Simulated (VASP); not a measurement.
All values below come from PBE GGA, VASP's PBE PAW potentials (set 64) (plane waves; VASP).

VASP ran on this input.

INCAR:
```
LWAVE = .FALSE.
SMASS = 1
ISIF = 2   # forces and stress, cell fixed
MDALGO = 2
NELMIN = 4
TEBEG = 300
ISYM = 0
GGA = PE   # PBE
LCHARG = .FALSE.
EDIFF = 1E-5   # SCF stop (eV)
SYSTEM = WC
ENCUT = 400   # plane-wave cut-off (eV)
NSW = 50   # most ionic steps
RANDOM_SEED = 70040 0 0
IBRION = 0
ALGO = Fast   # Davidson, then RMM-DIIS
LREAL = Auto   # projection in real space or not
ISMEAR = -1
NELM = 100
SIGMA = 0.0259   # width (eV)
TEEND = 300
PREC = Normal
POTIM = 1.5
```

### KPOINTS
```
Automatic mesh
0
Gamma
1 1 1
0 0 0
```

### POSCAR
```
WC
1.0
  2.9100000000  -5.0402680000   0.0000000000
  2.9100000000   5.0402680000   0.0000000000
  0.0000000000   0.0000000000   5.6800000000
W C
8 8
Cart
  0.0000000000   0.0000000000   0.0000000000
  0.0000000000   0.0000000000   2.8400000000
  1.4550000000   2.5201340000   0.0000000000
  1.4550000000   2.5201340000   2.8400000000
  1.4550000000  -2.5201340000   0.0000000000
  1.4550000000  -2.5201340000   2.8400000000
  2.9100000000   0.0000000000   0.0000000000
  2.9100000000   0.0000000000   2.8400000000
  1.4550000000   0.8400513870   1.4200000000
  1.4550000000   0.8400513870   4.2600000000
  2.9100000000   3.3601853870   1.4200000000
  2.9100000000   3.3601853870   4.2600000000
  2.9100000000  -1.6800826130   1.4200000000
  2.9100000000  -1.6800826130   4.2600000000
  4.3650000000   0.8400513870   1.4200000000
  4.3650000000   0.8400513870   4.2600000000
```

POTCAR, in this order: W_sv C (PBE.64 set). Program: vasp_gam.

The resulting files:

**OSZICAR**
```
...
     36 T=   173. E= -.17184368E+03 F= -.17207444E+03 E0= -.17204589E+03  EK= 0.33459E+00 SP= -.22E+00 SK= 0.11E+00
       N       E                     dE             d eps       ncg     rms          rms(c)
DAV:   1    -0.172041496374E+03    0.32939E-01   -0.10984E-02   256   0.139E+00    0.470E-02
RMM:   2    -0.172041972287E+03   -0.47591E-03   -0.53737E-03   201   0.222E-01    0.415E-02
RMM:   3    -0.172042052097E+03   -0.79810E-04   -0.99473E-04   218   0.842E-02    0.280E-02
RMM:   4    -0.172042057571E+03   -0.54745E-05   -0.13985E-04   181   0.336E-02    0.195E-02
RMM:   5    -0.172042058384E+03   -0.81329E-06   -0.27279E-05   115   0.157E-02
     37 T=   160. E= -.17184343E+03 F= -.17204206E+03 E0= -.17201110E+03  EK= 0.31042E+00 SP= -.23E+00 SK= 0.12E+00
       N       E                     dE             d eps       ncg     rms          rms(c)
DAV:   1    -0.172007727581E+03    0.34330E-01   -0.16440E-02   258   0.138E+00    0.569E-02
RMM:   2    -0.172007981128E+03   -0.25355E-03   -0.29326E-03   184   0.203E-01    0.319E-02
RMM:   3    -0.172008040691E+03   -0.59563E-04   -0.68108E-04   209   0.738E-02    0.288E-02
RMM:   4    -0.172008041083E+03   -0.39204E-06   -0.10224E-04   179   0.291E-02    0.133E-02
RMM:   5    -0.172008041367E+03   -0.28443E-06   -0.16688E-05   105   0.131E-02
     38 T=   147. E= -.17184313E+03 F= -.17200804E+03 E0= -.17197473E+03  EK= 0.28425E+00 SP= -.25E+00 SK= 0.13E+00
       N       E                     dE             d eps       ncg     rms          rms(c)
DAV:   1    -0.171976648547E+03    0.31393E-01   -0.10169E-02   236   0.138E+00    0.424E-02
RMM:   2    -0.171976844264E+03   -0.19572E-03   -0.22288E-03   183   0.180E-01    0.182E-02
RMM:   3    -0.171976885596E+03   -0.41332E-04   -0.43578E-04   202   0.614E-02    0.186E-02
RMM:   4    -0.171976888476E+03   -0.28798E-05   -0.60760E-05   156   0.234E-02
     39 T=   134. E= -.17184287E+03 F= -.17197689E+03 E0= -.17194156E+03  EK= 0.26044E+00 SP= -.26E+00 SK= 0.14E+00
       N       E                     dE             d eps       ncg     rms          rms(c)
DAV:   1    -0.171952159859E+03    0.24726E-01   -0.65227E-03   250   0.140E+00    0.327E-02
RMM:   2    -0.171952361436E+03   -0.20158E-03   -0.21866E-03   184   0.166E-01    0.431E-02
RMM:   3    -0.171952393904E+03   -0.32468E-04   -0.47215E-04   208   0.577E-02    0.307E-02
RMM:   4    -0.171952396891E+03   -0.29870E-05   -0.60316E-05   154   0.227E-02
     40 T=   125. E= -.17184262E+03 F= -.17195240E+03 E0= -.17191544E+03  EK= 0.24295E+00 SP= -.28E+00 SK= 0.14E+00
       N       E                     dE             d eps       ncg     rms          rms(c)
DAV:   1    -0.171937348454E+03    0.15045E-01   -0.95202E-03   272   0.140E+00    0.332E-02
RMM:   2    -0.171937511758E+03   -0.16330E-03   -0.18051E-03   182   0.169E-01    0.435E-02
RMM:   3    -0.171937525009E+03   -0.13251E-04   -0.34794E-04   207   0.589E-02    0.271E-02
RMM:   4    -0.171937525165E+03   -0.15559E-06   -0.49478E-05   145   0.230E-02
     41 T=   121. E= -.17184247E+03 F= -.17193753E+03 E0= -.17189936E+03  EK= 0.23483E+00 SP= -.29E+00 SK= 0.15E+00
       N       E                     dE             d eps       ncg     rms          rms(c)
DAV:   1    -0.171933905502E+03    0.36195E-02   -0.73423E-03   266   0.144E+00    0.382E-02
RMM:   2    -0.171934063300E+03   -0.15780E-03   -0.17594E-03   186   0.164E-01    0.534E-02
RMM:   3    -0.171934056918E+03    0.63820E-05   -0.33698E-04   202   0.596E-02    0.255E-02
RMM:   4    -0.171934058343E+03   -0.14250E-05   -0.55443E-05   158   0.244E-02
     42 T=   123. E= -.17184241E+03 F= -.17193406E+03 E0= -.17189512E+03  EK= 0.23816E+00 SP= -.31E+00 SK= 0.16E+00
       N       E                     dE             d eps       ncg     rms          rms(c)
DAV:   1    -0.171942382025E+03   -0.83251E-02   -0.55321E-03   256   0.149E+00    0.404E-02
RMM:   2    -0.171942554634E+03   -0.17261E-03   -0.20831E-03   193   0.161E-01    0.491E-02
RMM:   3    -0.171942570039E+03   -0.15404E-04   -0.47356E-04   213   0.612E-02    0.261E-02
RMM:   4    -0.171942565965E+03    0.40740E-05   -0.61066E-05   172   0.247E-02
     43 T=   131. E= -.17184240E+03 F= -.17194257E+03 E0= -.17190322E+03  EK= 0.25389E+00 SP= -.33E+00 SK= 0.17E+00
       N       E                     dE             d eps       ncg     rms          rms(c)
DAV:   1    -0.171962234394E+03   -0.19664E-01   -0.97237E-03   258   0.155E+00    0.392E-02
RMM:   2    -0.171962371903E+03   -0.13751E-03   -0.19213E-03   189   0.171E-01    0.348E-02
RMM:   3    -0.171962395019E+03   -0.23116E-04   -0.38565E-04   207   0.628E-02    0.216E-02
RMM:   4    -0.171962393517E+03    0.15027E-05   -0.54012E-05   166   0.257E-02
     44 T=   145. E= -.17184247E+03 F= -.17196239E+03 E0= -.17192295E+03  EK= 0.28173E+00 SP= -.35E+00 SK= 0.18E+00
       N       E                     dE             d eps       ncg     rms          rms(c)
DAV:   1    -0.171991522958E+03   -0.29128E-01   -0.69539E-03   266   0.163E+00    0.428E-02
RMM:   2    -0.171991680102E+03   -0.15714E-03   -0.18765E-03   187   0.156E-01    0.632E-02
RMM:   3    -0.171991673110E+03    0.69921E-05   -0.42394E-04   205   0.598E-02    0.262E-02
RMM:   4    -0.171991667647E+03    0.54626E-05   -0.60577E-05   172   0.250E-02
     45 T=   165. E= -.17184264E+03 F= -.17199167E+03 E0= -.17195236E+03  EK= 0.32017E+00 SP= -.36E+00 SK= 0.19E+00
       N       E                     dE             d eps       ncg     rms          rms(c)
DAV:   1    -0.172027183620E+03   -0.35511E-01   -0.83138E-03   252   0.171E+00    0.409E-02
RMM:   2    -0.172027307838E+03   -0.12422E-03   -0.19779E-03   184   0.164E-01    0.349E-02
RMM:   3    -0.172027345361E+03   -0.37522E-04   -0.47306E-04   209   0.621E-02    0.324E-02
RMM:   4    -0.172027337054E+03    0.83067E-05   -0.59857E-05   167   0.249E-02
     46 T=   189. E= -.17184287E+03 F= -.17202734E+03 E0= -.17198823E+03  EK= 0.36650E+00 SP= -.38E+00 SK= 0.20E+00
       N       E                     dE             d eps       ncg     rms          rms(c)
DAV:   1    -0.172065240214E+03   -0.37895E-01   -0.93838E-03   252   0.178E+00    0.519E-02
RMM:   2    -0.172065342638E+03   -0.10242E-03   -0.23716E-03   180   0.169E-01    0.398E-02
RMM:   3    -0.172065383665E+03   -0.41027E-04   -0.51934E-04   204   0.631E-02    0.406E-02
RMM:   4    -0.172065368260E+03    0.15405E-04   -0.72867E-05   175   0.265E-02    0.222E-02
RMM:   5    -0.172065364888E+03    0.33718E-05   -0.17420E-05   108   0.131E-02
     47 T=   215. E= -.17184311E+03 F= -.17206536E+03 E0= -.17202642E+03  EK= 0.41696E+00 SP= -.40E+00 SK= 0.21E+00
       N       E                     dE             d eps       ncg     rms          rms(c)
DAV:   1    -0.172101186206E+03   -0.35818E-01   -0.13238E-02   244   0.186E+00    0.471E-02
RMM:   2    -0.172101359603E+03   -0.17340E-03   -0.26127E-03   188   0.182E-01    0.323E-02
RMM:   3    -0.172101403482E+03   -0.43880E-04   -0.52428E-04   207   0.648E-02    0.321E-02
RMM:   4    -0.172101395958E+03    0.75247E-05   -0.72034E-05   170   0.247E-02
     48 T=   241. E= -.17184345E+03 F= -.17210140E+03 E0= -.17206238E+03  EK= 0.46716E+00 SP= -.42E+00 SK= 0.21E+00
       N       E                     dE             d eps       ncg     rms          rms(c)
DAV:   1    -0.172130743489E+03   -0.29340E-01   -0.16074E-02   280   0.195E+00    0.509E-02
RMM:   2    -0.172131042389E+03   -0.29890E-03   -0.44195E-03   190   0.218E-01    0.326E-02
RMM:   3    -0.172131120669E+03   -0.78280E-04   -0.89853E-04   213   0.787E-02    0.306E-02
RMM:   4    -0.172131119137E+03    0.15322E-05   -0.10402E-04   191   0.307E-02    0.259E-02
RMM:   5    -0.172131114194E+03    0.49429E-05   -0.32618E-05   132   0.163E-02
     49 T=   264. E= -.17184375E+03 F= -.17213111E+03 E0= -.17209190E+03  EK= 0.51280E+00 SP= -.44E+00 SK= 0.21E+00
       N       E                     dE             d eps       ncg     rms          rms(c)
DAV:   1    -0.172150363580E+03   -0.19244E-01   -0.24141E-02   272   0.200E+00    0.479E-02
RMM:   2    -0.172150684717E+03   -0.32114E-03   -0.40441E-03   188   0.239E-01    0.287E-02
RMM:   3    -0.172150761688E+03   -0.76971E-04   -0.82297E-04   208   0.854E-02    0.277E-02
RMM:   4    -0.172150761816E+03   -0.12830E-06   -0.11643E-04   198   0.335E-02    0.209E-02
RMM:   5    -0.172150759067E+03    0.27492E-05   -0.19739E-05   105   0.151E-02
     50 T=   284. E= -.17184399E+03 F= -.17215076E+03 E0= -.17211136E+03  EK= 0.54993E+00 SP= -.46E+00 SK= 0.21E+00
```

**OUTCAR**
```
------------------------ aborting loop because EDIFF is reached ----------------------------------------
  FORCE on cell =-STRESS in cart. coord.  units (eV):
  Direction    XX          YY          ZZ          XY          YZ          ZX
  --------------------------------------------------------------------------------------
  Total       17.9641210     21.9986304     -5.3767712      2.8610311      0.2730068      0.3983982
  in kB      172.7394784    211.5345325    -51.7019819     27.5111167      2.6251799      3.8309196
  external PRESSURE =     110.8573430 kB  Pullay stress =       0.0000000 kB
  kinetic pressure (ideal gas correction) =      3.43 kB
  total pressure  =    114.29 kB
  Total+kin.   176.652     215.845     -49.634      25.920       1.718       3.060
  volume of cell :      166.62
      direct lattice vectors                 reciprocal lattice vectors
     2.910000000 -5.040268000  0.000000000     0.171821306 -0.099201074  0.000000000
     2.910000000  5.040268000  0.000000000     0.171821306  0.099201074  0.000000000
     0.000000000  0.000000000  5.680000000     0.000000000  0.000000000  0.176056338
 POSITION                                       TOTAL-FORCE (eV/Angst)
 -----------------------------------------------------------------------------------
      0.02681      0.01472      0.01007        -0.449795      0.052183     -0.521219
      5.80632     -0.02225      2.86804         0.476875      0.505767      0.255606
      1.47190      2.53130      5.67112        -0.445584      0.372732     -0.075265
      4.33979     -2.52075      2.81885         0.397338      0.318264      0.864223
      1.49919     -2.54109      0.00264        -0.902757      0.622738     -0.207653
      4.34092      2.51115      2.82117         0.457870     -0.106243      1.118875
      2.93065      0.02700      0.02304        -0.425024     -0.433526     -1.088450
      2.86798     -0.00573      2.78792         0.740120      0.223280      1.050353
      1.44413      0.85413      1.46638        -0.356030     -0.261654      0.191814
      1.45781      0.88719      4.30331         0.065624     -0.530321      0.236122
      2.92615      3.34649      1.54761        -0.435128      0.080133     -1.106459
      2.93379      3.38125      4.39081        -0.160186     -0.325009     -0.749271
      2.88383     -1.69286      1.46988         0.494860     -0.305547     -0.114789
      2.85990     -1.64466      4.28153         0.463002      0.079217      0.469477
      4.39223      0.81627      1.51251        -0.110485     -0.056464     -0.365187
      4.32753      0.85912      4.31675         0.176962     -0.235676      0.040781
 -----------------------------------------------------------------------------------
    total drift:                               -0.012337     -0.000125     -0.001041
  FREE ENERGIE OF THE ION-ELECTRON SYSTEM (eV)
  ---------------------------------------------------
  free  energy   TOTEN  =      -172.1507590669 eV

  energy  without entropy=     -172.0719700725  energy(sigma->0) =     -172.11136457
  ENERGY OF THE ELECTRON-ION-THERMOSTAT SYSTEM (eV)
  ---------------------------------------------------
% ion-electron   TOTEN  =      -172.150759  see above
  kinetic energy EKIN   =         0.549925
  kin. lattice  EKIN_LAT=         0.000000  (temperature  283.63 K)
  nose potential ES     =        -0.457604
  nose kinetic   EPS    =         0.214452
  ---------------------------------------------------
  total energy   ETOTAL =      -171.843986 eV
```
(Selected blocks of OUTCAR.)

### CONTCAR
```
WC
   1.00000000000000
     2.9100000000000001   -5.0402680000000002    0.0000000000000000
     2.9100000000000001    5.0402680000000002    0.0000000000000000
     0.0000000000000000    0.0000000000000000    5.6799999999999997
  W               C
     8     8
Direct
     0.0031464479872116    0.0060674101808460    0.0017727427603697
    -0.0001435034550151   -0.0045578980169881    0.5049360888721861
     0.0017970291461686    0.5040115505559466   -0.0015640907563731
    -0.0042702830740691    0.4956080958187689    0.4962768450954075
     0.5096717225427569    0.0055132970667819    0.0004648431994193
     0.4967538403137758   -0.0050284412768893    0.4966842009054165
     0.5008698168947090    0.5062259489237650    0.0040568844662941
     0.4933489758181347    0.4922126893967485    0.4908303460535979
     0.1634029078683418    0.3328633763247539    0.2581660731423170
     0.1624719093044923    0.3384923049219800    0.7576254335948190
     0.1708000671483965    0.8347506706443222    0.2724674273078991
     0.1686631987593791    0.8395107174070754    0.7730307918206981
     0.6634364649178562    0.3275696766778350    0.2587813299350565
     0.6545434133118099    0.3282385600503214    0.7537906362470238
     0.6737039287385327    0.8356539280538645    0.2662871690059150
     0.6583352175167845    0.8287868222419874    0.7599903720964850
```

At this cut-off the stress carries a Pulay error, which pulls relaxed volumes low. The Γ point alone is also far too coarse for a metal in a 16-atom cell, so the energies, forces and stress, with its large difference between the in-plane axes and c, are not those of WC at a converged mesh. The 50 steps are too few to equilibrate at 300 K.

The cell is a supercell, built from WC (wc). Its lattice is the typed one, not relaxed at this level.
